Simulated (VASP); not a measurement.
# KZrSe3 (Pm-3m) in VASP: notebook, part 3 of 3

VASP 6.6.1. Earlier steps stand in the parts before.

### Step 4. Single point, PBEsol

This run uses another cell than the first one, of 28.76 Å³/atom.

The input, INCAR:

```
SYSTEM = KZrSe3
PREC     = Accurate       ! precision mode
ENCUT    = 500            ! plane-wave cutoff, eV
EDIFF    = 1E-6           ! SCF threshold, eV
ISMEAR   = -1             ! smearing method
SIGMA    = 0.1            ! smearing width, eV
LREAL    = .False.        ! projectors in reciprocal space
LASPH    = .True.         ! aspherical terms in the spheres
NELM     = 120            ! most SCF steps
ALGO     = Normal         ! electronic algorithm
ISIF     = 2              ! what is computed and relaxed
LWAVE    = .False.        ! write WAVECAR
LCHARG   = .False.        ! write CHGCAR
GGA      = PS             ! functional
NBANDS   = 28             ! bands
GGA_COMPAT= .False.
```

The input, KPOINTS:

```
regular mesh
0
Gamma
  4 4 4
  0 0 0
```

The input, POSCAR:

```
KZrSe3
1.0
    5.2392398534      0.0000000000      0.0000000000
    0.0000000000      5.2392398534      0.0000000000
    0.0000000000      0.0000000000      5.2392398534
K Zr Se
1 1 3
Direct
    0.0000000000      0.0000000000      0.0000000000
    0.5000000000      0.5000000000      0.5000000000
    0.5000000000      0.5000000000      0.0000000000
    0.0000000000      0.5000000000      0.5000000000
    0.5000000000      0.0000000000      0.5000000000
```

Potentials or basis: VASP PAW PBE potentials, release 64 (K_sv, Zr_sv, Se).

Launch:

```bash
$ cat potpaw_PBE.64/K_sv/POTCAR potpaw_PBE.64/Zr_sv/POTCAR potpaw_PBE.64/Se/POTCAR > POTCAR
$ mpirun -np 1 vasp_std > vasp.out
```

OUTCAR:

```text
SYSTEM = KZrSe3
   PREC = Accurate
   ENCUT = 500
   EDIFF = 1E-6
   ISMEAR = -1
   LREAL = .False.
   LASPH = .True.
   NELM = 120
   ISIF = 2
   GGA = PS

 ion  position               nearest neighbor table
   1  0.000  0.000  0.000-
   2  0.500  0.500  0.500-   3 2.62   4 2.62   5 2.62   3 2.62   5 2.62   4 2.62
   3  0.500  0.500  0.000-   2 2.62   2 2.62
   4  0.000  0.500  0.500-   2 2.62   2 2.62
   5  0.500  0.000  0.500-   2 2.62   2 2.62

  LATTYP: Found a simple cubic cell.
 ALAT       =     5.2392398534

  Lattice vectors:

 A1 = (   5.2392398534,   0.0000000000,   0.0000000000)
 A2 = (   0.0000000000,   5.2392398534,   0.0000000000)
 A3 = (   0.0000000000,   0.0000000000,   5.2392398534)

Analysis of symmetry for initial positions (statically):
=====================================================================
 Subroutine PRICEL returns:
 Original cell was already a primitive cell.

 Routine SETGRP: Setting up the symmetry group for a
 simple cubic supercell.

 Subroutine GETGRP returns: Found 48 space group operations
 (whereof 48 operations were pure point group operations)
 out of a pool of 48 trial point group operations.

The static configuration has the point symmetry O_h .

Analysis of symmetry for dynamics (positions and initial velocities):
=====================================================================
 Subroutine PRICEL returns:
 Original cell was already a primitive cell.

 Routine SETGRP: Setting up the symmetry group for a
 simple cubic supercell.

 Subroutine GETGRP returns: Found 48 space group operations
 (whereof 48 operations were pure point group operations)
 out of a pool of 48 trial point group operations.

The dynamic configuration has the point symmetry O_h .

 Subroutine INISYM returns: Found 48 space group operations
 (whereof 48 operations are pure point group operations),
 and found     1 'primitive' translations

----------------------------------------------------------------------------------------

                                     Primitive cell

  volume of cell :     143.8152

  direct lattice vectors                    reciprocal lattice vectors
     5.239239853  0.000000000  0.000000000     0.190867383  0.000000000  0.000000000
     0.000000000  5.239239853  0.000000000     0.000000000  0.190867383  0.000000000
     0.000000000  0.000000000  5.239239853     0.000000000  0.000000000  0.190867383

  length of vectors
     5.239239853  5.239239853  5.239239853     0.190867383  0.190867383  0.190867383

  position of ions in fractional coordinates (direct lattice)
     0.000000000  0.000000000  0.000000000
     0.500000000  0.500000000  0.500000000
     0.500000000  0.500000000  0.000000000
     0.000000000  0.500000000  0.500000000
     0.500000000  0.000000000  0.500000000

  ion indices of the primitive-cell ions
   primitive index   ion index
                 1           1
                 2           2
                 3           3
                 4           4
                 5           5

----------------------------------------------------------------------------------------

 KPOINTS: regular mesh

Automatic generation of k-mesh.
 Grid dimensions read from file:
 generate k-points for:    4    4    4

 Generating k-lattice:

  Cartesian coordinates                     Fractional coordinates (reciprocal lattice)
     0.047716846  0.000000000  0.000000000     0.250000000  0.000000000  0.000000000
     0.000000000  0.047716846  0.000000000     0.000000000  0.250000000  0.000000000
     0.000000000  0.000000000  0.047716846     0.000000000  0.000000000  0.250000000

  Length of vectors
     0.047716846  0.047716846  0.047716846

  Shift w.r.t. Gamma in fractional coordinates (k-lattice)
     0.000000000  0.000000000  0.000000000

 Subroutine IBZKPT returns following result:
 ===========================================

 Found     10 irreducible k-points:

 Following reciprocal coordinates:
            Coordinates               Weight
  0.000000  0.000000  0.000000      1.000000
  0.250000  0.000000  0.000000      6.000000
  0.500000  0.000000  0.000000      3.000000
  0.250000  0.250000  0.000000     12.000000
  0.500000  0.250000  0.000000     12.000000
  0.500000  0.500000  0.000000      3.000000
  0.250000  0.250000  0.250000      8.000000
  0.500000  0.250000  0.250000     12.000000
  0.500000  0.500000  0.250000      6.000000
  0.500000  0.500000  0.500000      1.000000
   k-points           NKPTS =     10   k-points in BZ     NKDIM =     10   number of bands    NBANDS=     28
   number of dos      NEDOS =    301   number of ions     NIONS =      5
   total plane-waves  NPLWV =  64000
   dimension x,y,z NGX =    40 NGY =   40 NGZ =   40
   dimension x,y,z NGXF=    80 NGYF=   80 NGZF=   80
   ions per type =               1   1   3
   NGX,Y,Z   is equivalent  to a cutoff of  12.69, 12.69, 12.69 a.u.
   NGXF,Y,Z  is equivalent  to a cutoff of  25.38, 25.38, 25.38 a.u.
 SYSTEM =  KZrSe3
   PREC   = accura    normal or accurate (medium, high low for compatibility)
   ISTART =      0    job   : 0-new  1-cont  2-samecut
   ICHARG =      2    charge: 1-file 2-atom 10-const
   ISPIN  =      1    spin polarized calculation?
   LNONCOLLINEAR =      F non collinear calculations
   LSORBIT =      F    spin-orbit coupling
   LASPH  =      T    aspherical Exc in radial PAW
   ENCUT  =  500.0 eV  36.75 Ry    6.06 a.u.   9.55  9.55  9.55*2*pi/ulx,y,z
   NELM   =    120;   NELMIN=  2; NELMDL= -5     # of ELM steps
   EDIFF  = 0.1E-05   stopping-criterion for ELM
   LREAL  =      F    real-space projection
[... 7 lines left out ...]
   TEBEG  =    0.0;   TEEND  =   0.0 temperature during run
   PSTRESS=    0.0 pullay stress
   NELECT =      39.0000    total number of electrons
   NUPDOWN=      -1.0000    fix difference up-down
   EMIN   =  10.00;   EMAX   =-10.00  energy-range for DOS
   EFERMI =   0.00;   METHOD = LEGACY
   ISMEAR =    -1;   SIGMA  =   0.10  broadening in eV -4-tet -1-fermi 0-gaus
   EFERMI_NEDOS =   21; number of points for ismear=-14 and -15
   IALGO  =     38    algorithm
   IMIX   =      4    mixing-type and parameters
     AMIX     =   0.40;   BMIX     =  1.00
     AMIX_MAG =   1.60;   BMIX_MAG =  1.00
  volume/ion in A,a.u.               =      28.76       194.10
  Fermi-wavevector in a.u.,A,eV,Ry     =   1.059648  2.002443 15.277340  1.122853
  Thomas-Fermi vector in A             =   2.195000
   LORBIT       =      0    0 simple, 1 ext, 2 COOP (PROOUT), +10 PAW based schemes
   GGA     = PS    functional components
   LHFCALC =     F    Hartree Fock is set to
   AEXX    =    0.0000 exact exchange contribution
   IVDW    =     0    specifies the selected vdW correction
   LEPSILON=     F    determine dielectric tensor
   LRPA    =     F    only Hartree local field effects (RPA)
 non-spin polarized calculation
  energy-cutoff  :      500.00
  volume of cell :      143.82
 maximum number of plane-waves:      3743
 NGX is ok and might be reduce to    40
   NGX = 19   NGY = 19   NGZ = 19

 number of electron      38.9999997 magnetization

 Free energy of the ion-electron system (eV)
  ---------------------------------------------------
  ext. energy  EPLUGINS =         0.00000000
  ---------------------------------------------------
  free energy    TOTEN  =       -27.09571331 eV

  energy without entropy =      -26.96086654  energy(sigma->0) =      -27.02828992

 E-fermi :   2.1563     XC(G=0):  -8.8904

 val. band max:        2.0541611118   @ k =   0.2500   0.2500   0.2500
 cond. band min:       2.1835702807   @ k =   0.0000   0.0000   0.0000
 fundamental gap:      0.1294091689
 Fermi energy:         2.1562979714

 k-point     1 :       0.0000    0.0000    0.0000
  band No.  band energies     occupation
      1     -46.8389      2.00000
      2     -27.1644      2.00000
      3     -24.9269      2.00000
      4     -24.9269      2.00000
      5     -24.9269      2.00000
      6     -10.7147      2.00000
[... 20 lines left out ...]
     27       7.1362      0.00000
     28       7.1362      0.00000
[... 249 lines left out ...]
 k-point    10 :       0.5000    0.5000    0.5000
  band No.  band energies     occupation
      1     -46.8391      2.00000
      2     -27.1634      2.00000
      3     -24.9371      2.00000
      4     -24.9371      2.00000
      5     -24.9371      2.00000
      6     -10.7284      2.00000
[... 20 lines left out ...]
     27       7.7151      0.00000
     28      10.2033      0.00000

------------------------ aborting loop because EDIFF is reached ----------------------------------------

  FORCE on cell =-STRESS in cart. coord.  units (eV):
  Direction    XX          YY          ZZ          XY          YZ          ZX
  --------------------------------------------------------------------------------------
  -------------------------------------------------------------------------------------
  Total       -0.3837631     -0.3837631     -0.3837631     -0.0000000      0.0000000     -0.0000000
  in kB       -4.2753227     -4.2753227     -4.2753227     -0.0000000      0.0000000     -0.0000000
  external PRESSURE =      -4.2753227 kB  Pullay stress =       0.0000000 kB

 VOLUME and BASIS-vectors are now :
 -----------------------------------------------------------------------------
  energy-cutoff  :      500.00
  volume of cell :      143.82
      direct lattice vectors                 reciprocal lattice vectors
     5.239239853  0.000000000  0.000000000     0.190867383  0.000000000  0.000000000
     0.000000000  5.239239853  0.000000000     0.000000000  0.190867383  0.000000000
     0.000000000  0.000000000  5.239239853     0.000000000  0.000000000  0.190867383

 POSITION                                       TOTAL-FORCE (eV/Angst)
 -----------------------------------------------------------------------------------
      0.00000      0.00000      0.00000         0.000000      0.000000      0.000000
      2.61962      2.61962      2.61962         0.000000      0.000000      0.000000
      2.61962      2.61962      0.00000         0.000000      0.000000      0.000000
      0.00000      2.61962      2.61962         0.000000      0.000000      0.000000
      2.61962      0.00000      2.61962         0.000000      0.000000      0.000000
 -----------------------------------------------------------------------------------
    total drift:                                0.000000      0.000000     -0.000000

  FREE ENERGIE OF THE ION-ELECTRON SYSTEM (eV)
  ---------------------------------------------------
  free  energy   TOTEN  =       -27.0957133057 eV

  energy  without entropy=      -26.9608665418  energy(sigma->0) =      -27.02828992
```

Wall time 45 s (1 thread of Intel Xeon 8481C, shared host); peak memory 0.25 GiB.

What came out:

| Quantity | Value |
| --- | --- |
| Free energy | -27.0957 eV |
| Pressure | -0.4 GPa |
| Band gap on the k mesh | zero (an odd number of electrons rules out a gap without spin polarisation) |

Levels at points of the mesh, in eV from the Fermi level:
| k point | band 16 | band 17 | band 18 | band 19 | band 20 | band 21 | band 22 | band 23 |
| --- | --- | --- | --- | --- | --- | --- | --- | --- |
| (0.00, 0.00, 0.00) | -0.64 | -0.64 | 0.03 | 0.03 | 0.03 | 0.72 | 0.72 | 0.72 |
| (0.50, 0.00, 0.00) | -2.01 | -1.90 | -1.09 | -0.23 | -0.23 | 0.79 | 2.70 | 2.93 |
| (0.50, 0.50, 0.00) | -2.04 | -1.71 | -1.36 | -1.36 | 0.55 | 2.92 | 2.92 | 3.19 |
| (0.50, 0.50, 0.50) | -3.30 | -3.30 | 0.59 | 0.59 | 0.59 | 3.32 | 3.32 | 3.32 |

Caveat: the PAW data sets were made with another functional, which shifts forces and pressure a little; an odd number of electrons without spin polarisation forces a metal; a magnetic or distorted state may lie lower.

### Step 5. Summary

| task | cell | gap on the mesh (eV) | pressure (GPa) |
| --- | --- | --- | --- |
| single point | a = 5.222 Å, 5 atoms | none | 0.1 |
| relaxation of cell and atoms | relaxed from a = 4.690 Å, 5 atoms | none | 0.1 |
| single point | a = 5.239 Å, 5 atoms | none | -0.4 |

Alike in all rows: level PBEsol; potentials or basis VASP PAW PBE potentials, release 64 (K_sv, Zr_sv, Se); no spin polarisation; k mesh 4 × 4 × 4; cutoff (eV) 500; smearing fermi-dirac 0.1 eV.

Caveats: the PAW data sets were made with another functional, which shifts forces and pressure a little; an odd number of electrons without spin polarisation forces a metal; a magnetic or distorted state may lie lower; the volume moved by over 15 % at a fixed basis, so the end points are rough (at least some runs).

Absolute energies hang on the potentials; compare differences alone.

The gap in the log of VASP goes by the Fermi energy; the results here count the filled bands.